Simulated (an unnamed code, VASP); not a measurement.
# Cross-check of BeInH3 between VASP and the unnamed code

Aim: how closely do two programs agree when they are given the same cell, functional and k mesh? The cell is generated by rule, not measured, and may not be a known phase. The cell is taken from a series of runs on this material, whose earlier steps may have relaxed, scaled, displaced or heated it; both programs get it as it stands.

Main program and level: unnamed code; plane waves, with VASP 6.6.1 beside it; LDA.

The structure was built from a prototype and need not be the compound's stable phase.

## (1) The structure

Symmetry: R3m, No. 160, trigonal system. Conventional cell: a = 5.242 Å, b = 5.242 Å, c = 6.306 Å, α = 90.00°, β = 90.00°, γ = 120.00°. In has 3 H at 2.12 Å nearest. Nearest to Be lie 3 H at 1.46 Å. H has 1 Be at 1.46 Å and 1 In at 2.12 Å nearest. Farther neighbours are not listed.

## (2) VASP: zone-centre phonons, LDA

Second derivatives magnify differences that forces hide, and they need a tight electronic threshold.

Lines of VASP's logs that name or quote its potential files are left out.

Input file INCAR:

```
SYSTEM = BeInH3
PREC = Accurate
ENCUT = 600
EDIFF = 1E-08
NELM = 120
ISMEAR = 1
SIGMA = 0.2
LREAL = .FALSE.
ALGO = Normal
GGA = PW92
NBANDS = 15
LORBIT = 11
LWAVE = .FALSE.
LCHARG = .FALSE.
ISIF = 2
IBRION = 8
LASPH = .TRUE.
GGA_COMPAT = .FALSE.
KPAR = 2
```

Input file POSCAR:

```
BeInH3
1.0
    2.6210527037      1.5132654841      2.1018793693
   -2.6210527037      1.5132654841      2.1018793693
    0.0000000000     -3.0265309681      2.1018793693
In Be H
1 1 3
Direct
    0.0225968048      0.0225968048      0.0225968048
    0.6098104304      0.6098104304      0.6098104304
    0.4195331098      0.8962420983      0.4195331098
    0.8962420983      0.4195331098      0.4195331098
    0.4195331098      0.4195331098      0.8962420983
```

Input file KPOINTS:

```
Automatic mesh
0
Gamma
9 9 9
0 0 0
```

The projector-augmented-wave data sets are In_d, Be and H (LDA family, release 64).

Run with:

```sh
> mpirun -np 2 vasp_std
```

Numbers of over 12 decimals in the logs are rounded to 6 here.

The program printed:

```text
[banner, memory and clock lines left out]
running    2 mpi-ranks, on    1 nodes
 distrk:  each k-point on    1 cores,    2 groups
 distr:  one band on    1 cores,    1 groups

 POSCAR found type information on POSCAR InBeH
 POSCAR found :  3 types and       5 ions
|                                                                             |
|               ----> ADVICE to this user running VASP <----                  |
|                                                                             |
|     You enforced a specific xc type in the INCAR file but a different       |
|     [... a line on the potential file left out ...]
|     I HOPE YOU KNOW WHAT YOU ARE DOING!                                     |
|                                                                             |

 LDA part: xc-table for (Slater(with rela. corr.)+PW92), standard interpolation
 POSCAR, INCAR and KPOINTS ok, starting setup
 FFT: planning ... GRIDC
 FFT: planning ... GRID_SOFT
 FFT: planning ... GRID
 WAVECAR not read
 entering main loop
       N       E                     dE             d eps       ncg     rms          rms(c)
DAV:   1     0.975970372368E+02    0.97597E+02   -0.90739E+03  2564   0.151E+03
DAV:   2    -0.111104686568E+02   -0.10871E+03   -0.10436E+03  2697   0.322E+02
DAV:   3    -0.176443201431E+02   -0.65339E+01   -0.64763E+01  3411   0.772E+01
DAV:   4    -0.177803360565E+02   -0.13602E+00   -0.13598E+00  3049   0.114E+01
DAV:   5    -0.177860467659E+02   -0.57107E-02   -0.57106E-02  3876   0.211E+00    0.628E+00
DAV:   6    -0.166329146154E+02    0.11531E+01   -0.10388E+00  4007   0.145E+01    0.324E+00
DAV:   7    -0.163835613753E+02    0.24935E+00   -0.64885E-01  4119   0.608E+00    0.900E-01
DAV:   8    -0.163827979917E+02    0.76338E-03   -0.71695E-02  3075   0.284E+00    0.444E-01
DAV:   9    -0.163827698749E+02    0.28117E-04   -0.12997E-03  3321   0.272E-01    0.346E-01
DAV:  10    -0.163827795772E+02   -0.97023E-05   -0.33412E-04  3737   0.157E-01    0.499E-02
DAV:  11    -0.163827793632E+02    0.21396E-06   -0.29138E-05  3639   0.591E-02    0.148E-02
DAV:  12    -0.163827791106E+02    0.25264E-06   -0.22740E-06  3269   0.141E-02    0.608E-03
DAV:  13    -0.163827791570E+02   -0.46465E-07   -0.15520E-07  3364   0.293E-03    0.156E-03
DAV:  14    -0.163827791603E+02   -0.33108E-08   -0.99188E-09  2338   0.142E-03
   1 F= -.16382779E+02 E0= -.16382218E+02  d E =-.168289E-02
 Linear response reoptimize wavefunctions to high precision
DAV:   1    -0.163827791596E+02    0.71691E-09   -0.28922E-09  2582   0.750E-04
DAV:   2    -0.163827791597E+02   -0.56389E-10   -0.70906E-10  1646   0.252E-04
 Linear response DOF=           6
 Linear response progress:
  Degree of freedom:   1/  6
       N       E                     dE             d eps       ncg     rms          rms(c)
RMM:   1    -0.235079734862E+00   -0.23508E+00   -0.12544E-01 14172   0.479E+00
RMM:   2    -0.237368489960E+00   -0.22888E-02   -0.14040E-02 18609   0.106E+00    0.785E-02
RMM:   3    -0.237281179097E+00    0.87311E-04   -0.16727E-03 20367   0.329E-01    0.310E-02
RMM:   4    -0.237056562924E+00    0.22462E-03   -0.14749E-04 20536   0.115E-01    0.156E-02
RMM:   5    -0.237005971948E+00    0.50591E-04   -0.24254E-05 21147   0.424E-02    0.737E-03
RMM:   6    -0.236991297626E+00    0.14674E-04   -0.52740E-06 21169   0.182E-02    0.158E-03
RMM:   7    -0.237004183821E+00   -0.12886E-04   -0.94395E-07 22013   0.683E-03    0.366E-04
RMM:   8    -0.237000528765E+00    0.36551E-05   -0.40400E-07 21884   0.302E-03    0.357E-04
RMM:   9    -0.237000262530E+00    0.26623E-06   -0.18152E-07 22849   0.132E-03    0.338E-04
RMM:  10    -0.236999589841E+00    0.67269E-06   -0.13554E-07 22755   0.640E-04    0.147E-04
RMM:  11    -0.236998501876E+00    0.10880E-05   -0.29398E-08 21358   0.373E-04    0.272E-04
RMM:  12    -0.236998654893E+00   -0.15302E-06    0.42269E-08 23051   0.187E-04    0.476E-05
RMM:  13    -0.236998517662E+00    0.13723E-06    0.10940E-08 21955   0.108E-04    0.134E-04
RMM:  14    -0.236998714968E+00   -0.19731E-06    0.59890E-09 21572   0.758E-05    0.251E-05
RMM:  15    -0.236998775052E+00   -0.60084E-07    0.79010E-09 22327   0.473E-05    0.380E-05
RMM:  16    -0.236998764934E+00    0.10118E-07    0.36753E-09 23320   0.292E-05    0.284E-05
RMM:  17    -0.236998758466E+00    0.64679E-08    0.12875E-09 25210   0.213E-05    0.852E-06
 first order change of Fermi-energy  -0.75471E-05
 force on displaced ion       1 direction 1 :  -0.655  -0.000  -0.000
 Linear response progress:
  Degree of freedom:   2/  6
       N       E                     dE             d eps       ncg     rms          rms(c)
RMM:   1    -0.236011110244E+00   -0.23601E+00   -0.13914E-01  3355   0.461E+00
RMM:   2    -0.238236819936E+00   -0.22257E-02   -0.12066E-02  4328   0.102E+00    0.947E-02
RMM:   3    -0.238117474862E+00    0.11935E-03   -0.15439E-03  4653   0.320E-01    0.454E-02
RMM:   4    -0.237892718626E+00    0.22476E-03   -0.16523E-04  4833   0.115E-01    0.230E-02
RMM:   5    -0.237855840412E+00    0.36878E-04   -0.27057E-05  4971   0.466E-02    0.106E-02
RMM:   6    -0.237864518503E+00   -0.86781E-05   -0.46300E-06  4663   0.216E-02    0.274E-03
RMM:   7    -0.237876743908E+00   -0.12225E-04   -0.12129E-06  4971   0.118E-02    0.107E-03
RMM:   8    -0.237879430368E+00   -0.26865E-05   -0.27440E-07  5128   0.426E-03    0.800E-04
RMM:   9    -0.237881850889E+00   -0.24205E-05   -0.48491E-09  5027   0.200E-03    0.510E-04
RMM:  10    -0.237879576247E+00    0.22746E-05    0.15928E-07  5134   0.944E-04    0.379E-04
RMM:  11    -0.237879965773E+00   -0.38953E-06    0.18514E-07  5139   0.462E-04    0.923E-05
RMM:  12    -0.237879722575E+00    0.24320E-06    0.12746E-07  4838   0.305E-04    0.270E-04
RMM:  13    -0.237879765228E+00   -0.42653E-07    0.86174E-08  4883   0.157E-04    0.266E-04
RMM:  14    -0.237879881782E+00   -0.11655E-06    0.54198E-08  4802   0.104E-04    0.223E-05
RMM:  15    -0.237879895848E+00   -0.14067E-07    0.35880E-08  5395   0.580E-05    0.237E-05
RMM:  16    -0.237879899964E+00   -0.41154E-08    0.21076E-08  5501   0.366E-05    0.193E-05
 first order change of Fermi-energy   0.89454E+00
 force on displaced ion       1 direction 3 :  -0.000  -0.000  -4.359
 Linear response progress:
  Degree of freedom:   3/  6
       N       E                     dE             d eps       ncg     rms          rms(c)
RMM:   1    -0.122646654609E-01   -0.12265E-01    0.59016E-03 24152   0.634E-01
RMM:   2    -0.107347490984E-01    0.15299E-02   -0.72429E-04 17522   0.214E-01    0.127E-01
RMM:   3    -0.105483555099E-01    0.18639E-03   -0.35069E-04 19073   0.120E-01    0.535E-02
RMM:   4    -0.107200059675E-01   -0.17165E-03   -0.19813E-04 19939   0.612E-02    0.976E-03
RMM:   5    -0.107190156892E-01    0.99028E-06   -0.17589E-05 20384   0.352E-02    0.316E-03
RMM:   6    -0.107334609585E-01   -0.14445E-04   -0.44294E-06 20605   0.115E-02    0.172E-03
RMM:   7    -0.107313348952E-01    0.21261E-05   -0.95759E-07 21757   0.539E-03    0.728E-04
RMM:   8    -0.107315201816E-01   -0.18529E-06   -0.25472E-08 21572   0.172E-03    0.201E-04
RMM:   9    -0.107312154872E-01    0.30469E-06   -0.98631E-09 21870   0.756E-04    0.773E-05
RMM:  10    -0.107311335061E-01    0.81981E-07    0.56027E-10 22419   0.294E-04    0.204E-05
RMM:  11    -0.107311740909E-01   -0.40585E-07   -0.30806E-09 21992   0.105E-04    0.143E-05
RMM:  12    -0.107311699680E-01    0.41229E-08   -0.28263E-09 23837   0.457E-05    0.107E-05
 first order change of Fermi-energy  -0.71198E-05
 force on displaced ion       2 direction 1 : -10.129  -0.003   0.000
 Linear response progress:
  Degree of freedom:   4/  6
       N       E                     dE             d eps       ncg     rms          rms(c)
RMM:   1    -0.836477273146E-02   -0.83648E-02   -0.55950E-03  4801   0.601E-01
RMM:   2    -0.768056648663E-02    0.68421E-03   -0.36217E-04  4111   0.169E-01    0.670E-02
RMM:   3    -0.764430380857E-02    0.36263E-04   -0.85913E-05  4198   0.939E-02    0.348E-02
RMM:   4    -0.769218941317E-02   -0.47886E-04   -0.55711E-05  4596   0.518E-02    0.911E-03
RMM:   5    -0.768639192861E-02    0.57975E-05   -0.42757E-06  4385   0.236E-02    0.370E-03
RMM:   6    -0.768704030661E-02   -0.64838E-06   -0.10006E-06  4679   0.893E-03    0.307E-03
RMM:   7    -0.768359461627E-02    0.34457E-05   -0.23191E-07  4837   0.389E-03    0.140E-03
RMM:   8    -0.768376858221E-02   -0.17397E-06   -0.68981E-08  5000   0.171E-03    0.700E-04
RMM:   9    -0.768374719061E-02    0.21392E-07   -0.85537E-09  5286   0.611E-04    0.234E-04
RMM:  10    -0.768401916789E-02   -0.27198E-06    0.44226E-09  4394   0.268E-04    0.316E-04
RMM:  11    -0.768404957318E-02   -0.30405E-07   -0.16833E-09  4498   0.265E-04    0.147E-03
RMM:  12    -0.768400797340E-02    0.41600E-07   -0.53824E-09  4344   0.193E-04    0.277E-04
RMM:  13    -0.768400794564E-02    0.27762E-10    0.73152E-09  5413   0.508E-05    0.188E-04
 first order change of Fermi-energy  -0.10524E+01
 force on displaced ion       2 direction 3 :   0.000  -0.000  -2.959
 Linear response progress:
  Degree of freedom:   5/  6
       N       E                     dE             d eps       ncg     rms          rms(c)
RMM:   1    -0.177884601912E-01   -0.17788E-01   -0.76492E-03 21440   0.693E-01
RMM:   2    -0.169710287632E-01    0.81743E-03   -0.83301E-04 17509   0.229E-01    0.140E-01
RMM:   3    -0.171127236586E-01   -0.14169E-03   -0.35050E-04 19138   0.121E-01    0.706E-02
RMM:   4    -0.177288044171E-01   -0.61608E-03   -0.23104E-04 17984   0.788E-02    0.141E-02
RMM:   5    -0.178665906603E-01   -0.13779E-03   -0.18529E-05 18950   0.395E-02    0.432E-03
RMM:   6    -0.178911862309E-01   -0.24596E-04   -0.30212E-06 19087   0.166E-02    0.377E-03
RMM:   7    -0.178911098007E-01    0.76430E-07   -0.84400E-07 21968   0.756E-03    0.381E-03
RMM:   8    -0.178910495064E-01    0.60294E-07   -0.12212E-07 22320   0.229E-03    0.424E-03
 first order change of Fermi-energy  -0.34068E+00
 force on displaced ion       3 direction 1 :  -5.833   2.576  -0.867
 Linear response progress:
  Degree of freedom:   6/  6
       N       E                     dE             d eps       ncg     rms          rms(c)
RMM:   1    -0.165161127164E-01   -0.16516E-01   -0.67156E-03 11833   0.668E-01
RMM:   2    -0.157593703768E-01    0.75674E-03   -0.68778E-04  9864   0.208E-01    0.989E-02
RMM:   3    -0.160478625716E-01   -0.28849E-03   -0.15517E-04 10935   0.932E-02    0.550E-02
RMM:   4    -0.166477027129E-01   -0.59984E-03   -0.10936E-04 10050   0.547E-02    0.622E-03
RMM:   5    -0.167050887246E-01   -0.57386E-04   -0.71580E-06 11544   0.238E-02    0.323E-03
RMM:   6    -0.167047752757E-01    0.31345E-06   -0.10928E-06 11247   0.746E-03    0.288E-03
RMM:   7    -0.167074259259E-01   -0.26507E-05   -0.29469E-07 12198   0.370E-03    0.216E-03
RMM:   8    -0.167068458774E-01    0.58005E-06   -0.45292E-08 11831   0.129E-03    0.483E-04
RMM:   9    -0.167086251564E-01   -0.17793E-05   -0.81818E-09 11165   0.589E-04    0.391E-04
RMM:  10    -0.167086220023E-01    0.31541E-08   -0.97786E-10 13164   0.240E-04    0.732E-04
 first order change of Fermi-energy   0.52667E-01
 force on displaced ion       3 direction 3 :  -0.875   0.505  -1.588
 Linear response finished
```

(Part 1 of 2 ends here.)

[Lines on the potential files, build, host, timing and source positions are cut from VASP's logs without a mark.]

[Logs are printed without paths, hosts, clocks, repeated set-up lines and the standing remarks that a program may print on its own settings, such as how far it seeks lower states.]

[Hosts, paths, dates, database ids (printed as entryN), source tags and the programs' standing remarks are cut or masked in the printed files.]

[VASP runs that did not converge can be left out without a line of their own.]
